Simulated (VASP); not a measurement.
VASP runs on AuAl₂ (atoms displaced from the space group 225 structure) share one base input (PBEsol GGA, plane waves, VASP's PBE PAW potentials (set 64)) and change the settings named in each case.

File KPOINTS:
```
Automatic mesh
0
Gamma
6 6 6
0 0 0
```

**POSCAR**
```
AuAl2
1.0
  0.0000000000   3.0000000000   3.0000000000
  3.0000000000   0.0000000000   3.0000000000
  3.0000000000   3.0000000000   0.0000000000
Al Au
2 1
Direct
  0.2490060000   0.2767770000   0.2403460000
  0.7675560000   0.7421960000   0.7393750000
 -0.0165610000  -0.0189730000   0.0202800000
```

**INCAR**
```
SYSTEM = AuAl2
PREC = Accurate
ENCUT = 300
EDIFF = 1E-6
NELM = 100
ALGO = Normal
LREAL = .FALSE.
LASPH = .TRUE.
ISMEAR = -1
SIGMA = 0.1
GGA = PS
LMAXMIX = 6
LWAVE = .FALSE.
LCHARG = .FALSE.
ISIF = 2
```

POTCAR, in this order: Al Au (PBE.64 set). Program: vasp_std.

```csv
change,E(σ→0) (eV/atom),pressure (GPa),largest force (eV/Å),−TS (eV)
base run,-4.4487,1.37,1.414,-0.0261
"GGA removed, POTCAR Al Au (LDA.64 set)",-4.7195,-0.98,1.351,-0.0263
"GGA_COMPAT = .FALSE., LNONCOLLINEAR = .TRUE., LSORBIT = .TRUE., MAGMOM = 0.0 0.0 0.0 0.0 0.0 0.0 0.0 0.0 0.0, program vasp_ncl",-4.5730,0.72,1.402,-0.0271
KPOINTS 4×4×4 Γ-centred mesh,-4.4512,0.48,1.467,-0.0337
```
 Energies of different potentials or functionals have different zeros.  Unless said otherwise, spin-orbit coupling is left out, though it shifts the bands of the heavy elements here. At 300 eV the pressure can carry a Pulay error.

Left out are runs that ran out of time, are held back, or changed the cell or the kind of run, fixed moments of cells without a moment, rows past the twelfth, gaps on odd meshes, pressures of charged cells and columns that move by less than the noise.

The structure is a typed AuAl2 crystal. The cell was not relaxed at this level, its atoms were moved at random.
